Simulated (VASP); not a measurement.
Method: revPBE GGA, VASP's PBE PAW potentials (set 64) (plane waves; VASP).

VASP input:

### POSCAR
```
HgTe
1
    0.0000000000     3.2961833284     3.2961833284
    3.2961833284     0.0000000000     3.2961833284
    3.2961833284     3.2961833284     0.0000000000
Hg Te
1 1
Direct
  0.0000000000   0.0000000000   0.0000000000
  0.2500000000   0.2500000000   0.2500000000
```

### INCAR
```
# general
SYSTEM   =  HgTe
PREC     =  Accurate
ENCUT    =  520   # plane-wave cut-off (eV)
LREAL    =  F   # projection in real space or not
LASPH    =  T   # aspherical one-centre terms

# electronic loop
EDIFF    =  1E-7   # SCF stop (eV)
NELM     =  100
ALGO     =  Normal   # blocked Davidson
LMAXMIX  =  6   # l cut-off of mixed one-centre charges

# smearing
ISMEAR   =  1   # Methfessel-Paxton
SIGMA    =  0.1   # width (eV)

# functional
GGA      =  RE   # revPBE

# ions
ISIF     =  2   # forces and stress, cell fixed

# output
LWAVE    =  F
LCHARG   =  F
```

### KPOINTS
```
Automatic mesh
0
Gamma
9 9 9
0 0 0
```

POTCAR, in this order: Hg Te (PBE.64 set). Program: vasp_std.

Output of the run:

File OSZICAR:
```
       N       E                     dE             d eps       ncg     rms          rms(c)
DAV:   1     0.107890744576E+03    0.10789E+03   -0.80917E+03   918   0.119E+03
DAV:   2     0.123902745898E+01   -0.10665E+03   -0.10151E+03  1000   0.265E+02
DAV:   3    -0.314675192984E+01   -0.43858E+01   -0.43683E+01  1095   0.562E+01
DAV:   4    -0.319266919329E+01   -0.45917E-01   -0.45906E-01  1265   0.518E+00
DAV:   5    -0.319279763501E+01   -0.12844E-03   -0.12844E-03  1110   0.275E-01    0.703E+00
DAV:   6    -0.300882960917E+01    0.18397E+00   -0.45051E-01  1025   0.947E+00    0.558E+00
DAV:   7    -0.300504470998E+01    0.37849E-02   -0.10507E-01  1043   0.250E+00    0.208E+00
DAV:   8    -0.300547773170E+01   -0.43302E-03   -0.10881E-02   920   0.138E+00    0.537E-01
DAV:   9    -0.300582288384E+01   -0.34515E-03   -0.99028E-04  1080   0.372E-01    0.131E-01
DAV:  10    -0.300591725997E+01   -0.94376E-04   -0.13733E-04   955   0.109E-01    0.534E-02
DAV:  11    -0.300596824140E+01   -0.50981E-04   -0.11587E-04   985   0.823E-02    0.433E-02
DAV:  12    -0.300596595499E+01    0.22864E-05   -0.60848E-06  1055   0.251E-02    0.231E-02
DAV:  13    -0.300596611797E+01   -0.16298E-06   -0.23544E-06   995   0.923E-03    0.629E-03
DAV:  14    -0.300596618792E+01   -0.69947E-07   -0.61561E-07  1113   0.792E-03
   1 F= -.30059662E+01 E0= -.30060666E+01  d E =0.301367E-03
```

File OUTCAR:
```
------------------------ aborting loop because EDIFF is reached ----------------------------------------
  FORCE on cell =-STRESS in cart. coord.  units (eV):
  Direction    XX          YY          ZZ          XY          YZ          ZX
  --------------------------------------------------------------------------------------
  Total        0.9691137      0.9691137      0.9691137      0.0000000      0.0000000      0.0000000
  in kB       21.6781019     21.6781019     21.6781019      0.0000000      0.0000000      0.0000000
  external PRESSURE =      21.6781019 kB  Pullay stress =       0.0000000 kB
  volume of cell :       71.62
      direct lattice vectors                 reciprocal lattice vectors
     0.000000000  3.296183328  3.296183328    -0.151690592  0.151690592  0.151690592
     3.296183328  0.000000000  3.296183328     0.151690592 -0.151690592  0.151690592
     3.296183328  3.296183328  0.000000000     0.151690592  0.151690592 -0.151690592
 POSITION                                       TOTAL-FORCE (eV/Angst)
 -----------------------------------------------------------------------------------
      0.00000      0.00000      0.00000        -0.000000      0.000000     -0.000000
      1.64809      1.64809      1.64809         0.000000     -0.000000      0.000000
 -----------------------------------------------------------------------------------
    total drift:                               -0.000000     -0.000000     -0.000000
  FREE ENERGIE OF THE ION-ELECTRON SYSTEM (eV)
  ---------------------------------------------------
  free  energy   TOTEN  =        -3.0059661879 eV

  energy  without entropy=       -3.0062675547  energy(sigma->0) =       -3.00606664
```
(Selected blocks of OUTCAR.)

OUTCAR:
```
 val. band max:        2.4544391832   @ k =   0.1111   0.0000   0.0000

 cond. band min:       2.5765653022   @ k =   0.0000   0.0000   0.0000


 Fermi energy:         2.5644993328

 k-point     1 :       0.0000    0.0000    0.0000
  band No.  band energies     occupation
      1      -8.9748      2.00000
      2      -4.4540      2.00000
      3      -4.4540      2.00000
      4      -4.4540      2.00000
      5      -3.9958      2.00000
      6      -3.9958      2.00000
      7       1.7847      2.00000
      8       2.5766      0.79742
      9       2.5766      0.79742
     10       2.5766      0.79742
     11       6.9460      0.00000
     12       6.9460      0.00000
     13       6.9460      0.00000

 k-point     2 :       0.1111    0.0000    0.0000
  band No.  band energies     occupation
      1      -8.9211      2.00000
      2      -4.4391      2.00000
      3      -4.4391      2.00000
      4      -4.4298      2.00000
      5      -3.9971      2.00000
      6      -3.9971      2.00000
      7       0.9187      2.00000
      8       2.4544      2.06533
      9       2.4544      2.06533
     10       3.1365     -0.00000
     11       6.8788      0.00000
     12       7.1165      0.00000
     13       7.1165      0.00000

 k-point     3 :       0.2222    0.0000    0.0000
  band No.  band energies     occupation
      1      -8.7801      2.00000
      2      -4.4034      2.00000
      3      -4.4034      2.00000
      4      -4.3351      2.00000
      5      -3.9971      2.00000
      6      -3.9971      2.00000
      7      -0.3232      2.00000
      8       2.1759      2.00000
      9       2.1759      2.00000
     10       3.4545     -0.00000
     11       7.3363      0.00000
     12       7.4588      0.00000
     13       7.4588      0.00000

 k-point     4 :       0.3333    0.0000    0.0000
  band No.  band energies     occupation
      1      -8.6108      2.00000
      2      -4.3679      2.00000
      3      -4.3679      2.00000
...
```

Unless said otherwise, spin-orbit coupling is left out, though it shifts the bands of the heavy elements here.

The compound is HgTe in the zinc blende structure. This cell is one point of a volume scan, at 0.94 of the reference volume. It has no gap here: the threefold level at Γ is partly filled, and the spacing between the printed valence band maximum and conduction band minimum comes only from the coarse k-mesh.
